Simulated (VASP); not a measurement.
TaSi$_{2}$ (space group P6_222): the measured cell of entry 1538769 of the Crystallography Open Database is

```
CELL_PARAMETERS angstrom
      4.78000     0.00000     0.00000
     -2.39000     4.13960     0.00000
      0.00000     0.00000     6.56400
ATOMIC_POSITIONS crystal
  Si 0.16665 0.33330 0.50000
  Si 0.83335 0.16665 0.83333
  Si 0.66670 0.83335 0.16667
  Si 0.83335 0.66670 0.50000
  Si 0.16665 0.83335 0.83333
  Si 0.33330 0.16665 0.16667
  Ta 0.50000 0.00000 0.50000
  Ta 0.50000 0.50000 0.83333
  Ta 0.00000 0.50000 0.16667
```

Computed with PBEsol GGA, VASP's PBE PAW potentials (set 64) (plane waves; VASP 6.6.1). Numerical set-up: 400 eV cut-off, 8×8×5 Γ-centred mesh, tetrahedra with Blöchl corrections, potentials Si Ta_pv.

The calculation is for a static lattice at zero pressure; the measurement, whose temperature isn't given here, holds thermal and zero-point expansion. The entry's conditions were not checked, so it may have been measured under pressure.

### Question
How far does the relaxed conventional cell lie from the measured one?

### Answer

|  | measured | computed | difference |
|---|---|---|---|
| a (Å) | 4.780 | 4.759 | -0.4 % |
| c (Å) | 6.564 | 6.565 | +0.0 % |
| V (Å³/atom) | 14.43 | 14.31 | -0.9 % |

The structure comes from a measured TaSi2 entry (P6_222) of the Crystallography Open Database, whose conditions weren't checked. It was relaxed first. Symmetry was kept, so distortions that lower it aren't found. The electron count is odd and the run is not spin-polarised, which forces a metal.
